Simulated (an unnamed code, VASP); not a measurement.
# Cross-check of H15C9Cl4 (amorphous poly(vinyl chloride) at 500 K) between VASP and the unnamed code, part 2 of 2

Aim: how closely do two programs agree when they are given the same cell, functional and k mesh? Of the first pair: The structure shown is the start of the unnamed-code relaxation below; VASP solves that cell, so the two are compared at the walk's first step.

VASP 6.6.1 and the unnamed code.

So far. Step 3 (VASP: single point, PBE with D3(BJ), start cell, pair 1): The run ends at a pressure of 1.01 GPa, with forces up to 4.5 eV/Å.

## Step 4: Differences

Known differences besides the potentials themselves: the cutoff is 420 eV in the unnamed code and 520 eV in VASP (PREC = Accurate, projectors in real space). Total energies have different zeros and are not compared.

Forces on 10 of the 112 atoms, those with the largest forces and the largest differences (eV/Å; atoms numbered as in POSCAR):

| atom | unnamed code x, y, z | VASP x, y, z |
| --- | --- | --- |
| C3 | -2.057, -2.163, -1.590 | -2.093, -2.079, -1.508 |
| C5 | 1.039, -0.935, -1.517 | 1.071, -0.810, -1.529 |
| C16 | -1.342, -3.252, 1.076 | -1.357, -3.250, 1.088 |
| C19 | -2.607, 1.915, -1.226 | -2.616, 1.907, -1.219 |
| C21 | 0.147, 2.356, -2.339 | 0.159, 2.425, -2.237 |
| C23 | 0.841, 1.649, 2.361 | 0.843, 1.509, 2.356 |
| C29 | -1.338, -2.795, -1.774 | -1.293, -2.790, -1.867 |
| C33 | -2.212, -1.048, -1.006 | -2.207, -1.029, -0.873 |
| C35 | 4.041, 1.500, 0.088 | 4.018, 1.522, 0.163 |
| H100 | 1.195, 4.342, 0.096 | 1.193, 4.340, 0.093 |

The forces differ by 34 meV/Å r.m.s., which is 3.4 % of the r.m.s. force of 0.990 eV/Å (both taken over all components).

## Step 5: unnamed code: relaxation, PBE with D3(BJ)

This run makes the geometry at which the two programs are then compared. The cell compared in this pair holds 1287.82 Å³, against 1417.31 Å³ for the pair before.

The structure compared here is the end of the unnamed-code relaxation.

This is the run of step 2 again, met here at its other cell.

## Step 6: VASP: single point, PBE with D3(BJ), relaxed cell, pair 2

The same cell, functional, mesh and smearing now go to VASP, with its own data sets.

INCAR

```
SYSTEM = H15C9Cl4
PREC = Accurate
ENCUT = 600
EDIFF = 1E-06
NELM = 120
ISMEAR = -1
SIGMA = 0.05
LREAL = Auto
ALGO = Normal
GGA = PE
IVDW = 12
NBANDS = 240
LORBIT = 11
LWAVE = .FALSE.
LCHARG = .FALSE.
ISIF = 2
LASPH = .TRUE.
GGA_COMPAT = .FALSE.
EFERMI = MIDGAP
NCORE = 4
```

POSCAR

```
H15C9Cl4
1.0
   10.9768350000     -0.0972890000      0.6360710000
   -0.0972890000     11.4267210000     -0.1514810000
    0.6360710000     -0.1514810000     10.3067670000
C Cl H
36 16 60
Direct
    0.8426700000      0.1515100000      0.2093600000
    0.9415700000      0.2267800000      0.1348900000
    0.8934200000      0.3366100000      0.0799100000
    0.9924400000      0.4044600000      0.9965500000
    0.9448500000      0.5054900000      0.9244100000
    0.8799700000      0.4727500000      0.8054600000
    0.9427500000      0.3956000000      0.6954900000
    0.8539500000      0.3512700000      0.6012000000
    0.7493900000      0.2710800000      0.6576900000
    0.6807000000      0.2199100000      0.5479900000
    0.5454300000      0.1885900000      0.5791600000
    0.4903300000      0.1385300000      0.4596700000
    0.4639600000      0.2306200000      0.3630600000
    0.4238800000      0.1786300000      0.2371800000
    0.4189600000      0.2687600000      0.1320900000
    0.3473100000      0.2264000000      0.0223500000
    0.3573300000      0.3070500000      0.9060900000
    0.3377000000      0.4359200000      0.9386100000
    0.8664100000      0.8275700000      0.2488100000
    0.9586800000      0.8501100000      0.1294600000
    0.0930900000      0.8435000000      0.1511200000
    0.1253800000      0.7276200000      0.2062700000
    0.2550000000      0.7169000000      0.2418800000
    0.3586900000      0.7354700000      0.1327600000
    0.4855500000      0.7260800000      0.1766200000
    0.5902100000      0.7101600000      0.0668500000
    0.5953800000      0.7846100000      0.9459100000
    0.6859700000      0.7324000000      0.8364300000
    0.6865300000      0.7864300000      0.7030700000
    0.5652100000      0.7804000000      0.6440200000
[... 76 atom lines left out ...]
    0.1074100000      0.7260000000      0.6577800000
    0.1734600000      0.7811100000      0.5082900000
    0.0094100000      0.8997600000      0.5699100000
    0.0900300000      0.0983200000      0.6073700000
    0.2011600000      0.0187000000      0.5029000000
    0.2198300000      0.0429200000      0.6710800000
```

KPOINTS

```
Automatic mesh
0
Gamma
1 1 1
0 0 0
```

The projector-augmented-wave data sets are C, Cl and H (PBE family, release 64).

Started as:

```console
$ mpirun -np 16 vasp_gam
```

Numbers of over 12 decimals in the logs are rounded to 6 here.

What it wrote:

```text
[... set-up lines as in an earlier step ...]
 entering main loop
       N       E                     dE             d eps       ncg     rms          rms(c)
DAV:   1     0.251927323679E+04    0.25193E+04   -0.17105E+05   488   0.135E+03
DAV:   2    -0.316499599350E+03   -0.28358E+04   -0.26828E+04   608   0.278E+02
DAV:   3    -0.625048754552E+03   -0.30855E+03   -0.30533E+03   600   0.935E+01
DAV:   4    -0.633737139932E+03   -0.86884E+01   -0.86413E+01   616   0.179E+01
[...]
DAV:  17    -0.586126921200E+03    0.63009E-05   -0.13307E-05   616   0.145E-02    0.957E-03
DAV:  18    -0.586126923493E+03   -0.22929E-05   -0.12230E-05   656   0.977E-03    0.520E-03
DAV:  19    -0.586126924036E+03   -0.54253E-06   -0.30938E-06   440   0.347E-03
   1 F= -.59395861E+03 E0= -.59395861E+03  d E =0.000000E+00
```

Hardware: 16 MPI ranks of Intel Xeon Platinum 8259CL at 2.50GHz (Skylake/Cascade Lake), shared host.

From OUTCAR (step 6):

```text
  FREE ENERGIE OF THE ION-ELECTRON SYSTEM (eV)
  ---------------------------------------------------
  free  energy   TOTEN  =      -593.9586146654 eV

  energy  without entropy=     -593.9586146654  energy(sigma->0) =     -593.95861467
```

The run ends at a pressure of -0.12 GPa, with forces up to 0.12 eV/Å.

## Step 7: Side by side

What differs besides the data sets and the points named for the pairs above, as far as they apply: the cutoff is 420 eV in the unnamed code and 600 eV in VASP (PREC = Accurate, projectors in real space). Total energies have different zeros and are not compared.

The two programs side by side:

| quantity | unnamed code | VASP | difference |
| --- | --- | --- | --- |
| pressure (GPa) | 0.02 | -0.12 | +0.13 |
| gap on the k mesh (eV) | 5.244 | 5.282 | -0.038 |

Forces on 10 of the 112 atoms, those with the largest forces and the largest differences (eV/Å; atoms numbered as in POSCAR):

| atom | unnamed code x, y, z | VASP x, y, z |
| --- | --- | --- |
| C5 | -0.003, -0.007, 0.003 | 0.072, 0.063, -0.015 |
| C7 | 0.013, 0.002, -0.007 | 0.086, 0.052, -0.057 |
| C9 | -0.012, -0.002, -0.005 | 0.024, -0.080, 0.056 |
| C13 | 0.001, -0.003, 0.013 | -0.069, 0.061, 0.053 |
| C15 | 0.021, 0.004, 0.013 | 0.109, 0.032, -0.016 |
| C17 | -0.013, -0.006, -0.019 | -0.079, -0.042, -0.086 |
| C23 | 0.000, -0.008, -0.002 | 0.011, -0.098, 0.039 |
| C27 | -0.001, -0.004, 0.004 | 0.021, 0.098, 0.022 |
| C31 | 0.006, -0.009, -0.007 | 0.046, -0.097, -0.032 |
| C33 | -0.006, 0.008, 0.006 | 0.001, 0.028, 0.102 |

The forces differ by 29 meV/Å r.m.s., where the r.m.s. force is 0.006 eV/Å in the unnamed code and 0.030 eV/Å in VASP: the atoms lie near their places of rest in the unnamed code, so a percentage would say little (all taken over all components). A gap on the mesh is an upper bound, since the band edges may lie between its points.

## Step 8: Results

```json
{
  "r.m.s. force difference (single point, PBE with D3(BJ), start cell, pair 1)": "3.4 % of the r.m.s. force",
  "r.m.s. force difference (single point, PBE with D3(BJ), relaxed cell, pair 2)": "29 meV/Å"
}
```

What this shows: The r.m.s. force difference is 29 meV/Å (single point, PBE with D3(BJ), relaxed cell, pair 2), beyond the 12 meV/Å picked in this series as the mark of a large difference. What causes the difference of the single point, PBE with D3(BJ), start cell, pair 1 pair stays open here. What causes the difference of the single point, PBE with D3(BJ), relaxed cell, pair 2 pair stays open here. How closely two codes agree says nothing of how well the functional describes the real material.

[Lines on the potential files, build, host, timing and source positions are cut from VASP's logs without a mark.]

[Logs are printed without paths, hosts, clocks, repeated set-up lines and the standing remarks that a program may print on its own settings, such as how far it seeks lower states.]

[Hosts, paths, dates, database ids (printed as entryN), source tags and the programs' standing remarks are cut or masked in the printed files.]

[VASP runs that did not converge can be left out without a line of their own.]
